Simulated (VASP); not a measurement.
## A VASP 6.6.1 single-point calculation on RbH

INCAR

```
ALGO = Normal
ISMEAR = 0
LASPH = .TRUE.
IBRION = -1
METAGGA = R2SCAN
LCHARG = .FALSE.
EDIFF = 1E-7
NELM = 89
PREC = Accurate
ISIF = 2
LWAVE = .FALSE.
ENCUT = 520
SIGMA = 0.01
LREAL = .FALSE.
NBANDS = 12
NSW = 0
```

KPOINTS

```
KPOINTS created by Atomic Simulation Environment
0
Gamma
1 1 1
0 0 0
```

POSCAR

```
Rb H
 1.0000000000000000
     0.0000000000000000    2.9871106637999998    2.9871106637999998
     2.9871106637999998    0.0000000000000000    2.9871106637999998
     2.9871106637999998    2.9871106637999998    0.0000000000000000
 Rb  H
   1   1
Cartesian
  0.0000000000000000  0.0000000000000000  0.0000000000000000
  2.9871106637999998  2.9871106637999998  2.9871106637999998
```

The recommended PBE PAW datasets give the neutral cell 10 valence electrons.

Command

```
mpirun -np 1 vasp_std
```

Predict the outcome of this run.

It converged. Results: gap between bands v and c on the k mesh 9.33 eV; least direct gap on the k mesh 9.33 eV; pressure 4.8 GPa. Band v is the last that the valence electrons fill when counted band by band, and c is the next.

OSZICAR

```
N       E                     dE             d eps       ncg     rms          rms(c)
DAV:   1     0.185769522371E+02    0.18577E+02   -0.48044E+03    24   0.729E+02
DAV:   2    -0.209787182024E+02   -0.39556E+02   -0.38855E+02    28   0.128E+02
DAV:   3    -0.224446636864E+02   -0.14659E+01   -0.14644E+01    40   0.259E+01
DAV:   4    -0.224501817100E+02   -0.55180E-02   -0.55180E-02    24   0.169E+00
DAV:   5    -0.224503322733E+02   -0.15056E-03   -0.15056E-03    40   0.142E-01    0.178E+00
DAV:   6    -0.191073390424E+02    0.33430E+01   -0.13265E+00    24   0.505E+00    0.116E+00
DAV:   7    -0.190592176137E+02    0.48121E-01   -0.10328E-01    24   0.142E+00    0.491E-01
DAV:   8    -0.190537367297E+02    0.54809E-02   -0.55840E-02    24   0.998E-01    0.192E-01
DAV:   9    -0.190560785724E+02   -0.23418E-02   -0.38276E-03    24   0.607E-01    0.399E-02
DAV:  10    -0.190560515166E+02    0.27056E-04   -0.31027E-04    32   0.948E-02    0.123E-02
DAV:  11    -0.190560537511E+02   -0.22345E-05   -0.14850E-05    24   0.335E-02    0.194E-03
DAV:  12    -0.190560544782E+02   -0.72709E-06   -0.83496E-07    32   0.839E-03    0.767E-04
DAV:  13    -0.190560546286E+02   -0.15042E-06   -0.21749E-07    24   0.378E-03    0.700E-04
DAV:  14    -0.190560546229E+02    0.57601E-08   -0.54545E-08    12   0.711E-04
   1 F= -.19056055E+02 E0= -.19056055E+02  d E =-.481832E-38
```

These settings aren't sound, so the numbers aren't properties of the crystal.

The fault: one k point for a small cell.

On sound settings r²SCAN gives a gap of 3.32 eV on its mesh and a pressure of 0.2 GPa for the intended cell. This run's energy (σ→0) differs from it by -584 meV an atom.

The VASP run behind this (2 atoms in its input) took 11 s (wall time) on one MPI rank of Intel Xeon Platinum 8488C. The host was shared with other jobs, which can slow a run.
